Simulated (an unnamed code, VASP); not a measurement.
# Si: VASP beside the unnamed code

```
CELL_PARAMETERS angstrom
0.00000 2.71055 2.71055
2.71055 0.00000 2.71055
2.71055 2.71055 0.00000
ATOMIC_POSITIONS crystal
Si 0.00000 0.00000 0.00000
Si 0.25000 0.25000 0.25000
```

Alike in both runs: functional PBE; dispersion D3(BJ); k mesh 10 × 10 × 10; occupations gaussian, width 0.02 eV; no spin polarisation.

The unnamed code relaxed the structure, and its values are those at the end. VASP's run is a single point on that final structure, the one shown.

|  | VASP | unnamed code |
| --- | --- | --- |
| version | VASP 6.6.1 | unnamed code |
| potentials or method | VASP PAW PBE potentials, release 64 (Si), cutoff 500 eV | scalar-relativistic, plane waves, PAW |
| valence electrons in the cell | 8 | 8 |

The unnamed code gave:

- gap on the k mesh at the Fermi level (eV): 0.57
- least direct gap on the mesh (eV): 2.56
- pressure (GPa): 0.0

**Question.** Estimate VASP's values.

**Answer.** gap on the k mesh at the Fermi level (eV): 0.57; least direct gap on the mesh (eV): 2.57; pressure (GPa): -0.1.

How long it took:

|  | VASP | unnamed code |
| --- | --- | --- |
| wall time | not given | 1.6 s |
| run on | 1 core | 4 threads |
| processor | AMD EPYC 7R43 (Zen 3) | Intel Xeon Platinum 8259CL (Skylake/Cascade Lake) |
| launch command | `mpirun -np 1 vasp_std > vasp.out` | `dft run input.yaml --threads 4 --pin off --max-ram 12288MiB --backend cpu --events-out ev --progress --plain --runs-dir out` |

Each run was timed once on a shared host, so it is rough. The unnamed code's time covers its whole relaxation, of 4 steps. The unnamed code was a development build. These times show the scale of the cost.
